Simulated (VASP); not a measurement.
Here is the system:

```xyz
2
Lattice="0.0000 2.1010 2.1010 2.1010 0.0000 2.1010 2.1010 2.1010 0.0000" Properties=species:S:1:pos:R:3 pbc="T T T"
Ti     1.0505     1.0505     1.0505
B      0.0000     0.0000     0.0000
```

These are r2SCAN meta-GGA, VASP's PBE PAW potentials (set 64) (plane waves; VASP 6.6.1) values and carry that method's errors. Settings: 520 eV cut-off, 13×13×13 Γ-centred mesh, first-order Methfessel-Paxton smearing of 0.10 eV, potentials Ti_sv B.

Energy and stress use the plane-wave basis of the starting cell.

The ions, cell shape and volume are relaxed. Which structure does the run end with?

```xyz
2
Lattice="0.0000 2.4764 2.4764 2.4764 0.0000 2.4764 2.4764 2.4764 0.0000" Properties=species:S:1:pos:R:3 pbc="T T T"
Ti     1.2382     1.2382     1.2382
B      0.0000     0.0000     0.0000
```
Space group F-43m (216), at a tolerance of 0.03 Å.

How do energy and volume change from the first to the last step?

The energy (σ→0) changes by -1561.8 meV/atom and the volume by +63.8 %, in 4 ionic steps.

The starting structure comes from a TiB entry (F-43m, zinc-blende type) of the Crystallography Open Database. Its calculated pressure of 122 GPa and the huge expansion suggest that the entry's structure is wrong, not that the functional misses a measured volume by this much. TiB's known phase is orthorhombic (FeB type, Pnma), so the relaxed cell is a hypothetical phase. This run relaxes it. Symmetry was kept, so distortions that lower it aren't found. The electron count is odd and the run is not spin-polarised, which forces a metal.
